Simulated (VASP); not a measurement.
Input:

```
CELL_PARAMETERS angstrom
      6.00793     0.00000     0.00000
      0.00000     6.00793     0.00000
      0.00000     0.00000     6.00793
ATOMIC_POSITIONS crystal
  As 0.61602 0.88398 0.11602
  As 0.11602 0.61602 0.88398
  As 0.61602 0.61602 0.61602
  As 0.38398 0.38398 0.38398
  As 0.88398 0.11602 0.61602
  As 0.88398 0.38398 0.11602
  As 0.11602 0.88398 0.38398
  As 0.38398 0.11602 0.88398
  Pt 0.00000 0.50000 0.50000
  Pt 0.50000 0.00000 0.50000
  Pt 0.00000 0.00000 0.00000
  Pt 0.50000 0.50000 0.00000
```

These are r2SCAN meta-GGA, VASP's PBE PAW potentials (set 64) (plane waves; VASP) values and carry that method's errors. Settings: 400 eV cut-off, 4×4×4 Γ-centred mesh, tetrahedra with Blöchl corrections, potentials As Pt.

Unless said otherwise, spin-orbit coupling is left out, though it shifts the bands of the heavy elements here.

**Question.** Give the energies of bands 33 to 46 at the high-symmetry points, in eV from the valence-band maximum.

**Answer.** 
```
band      Γ      X      M      R     X1
----  -----  -----  -----  -----  -----
33    -3.46  -2.16  -2.12  -1.12  -2.16
34    -2.69  -2.16  -2.12  -1.12  -2.16
35    -2.59  -1.99  -2.12  -1.12  -1.99
36    -2.59  -1.99  -2.12  -1.12  -1.99
37    -2.59  -1.29  -0.60  -0.75  -1.29
38    -1.03  -1.29  -0.60  -0.75  -1.29
39    -1.03  -0.95  -0.60  -0.75  -0.95
40    -1.03  -0.95  -0.60  -0.75  -0.95
41     0.75   1.65   2.06   0.36   1.65
42     0.75   1.65   2.06   0.36   1.65
43     0.75   1.77   2.06   0.36   1.77
44     1.95   1.77   2.06   0.36   1.77
45     4.23   2.84   2.39   3.05   2.84
46     4.23   2.84   2.39   3.05   2.84
```

The gap is indirect, 0.36 eV, from the valence maximum at M-Γ at 0.29 to the conduction minimum at R.

The compound is PtAs2 in the pyrite structure. It was relaxed first.
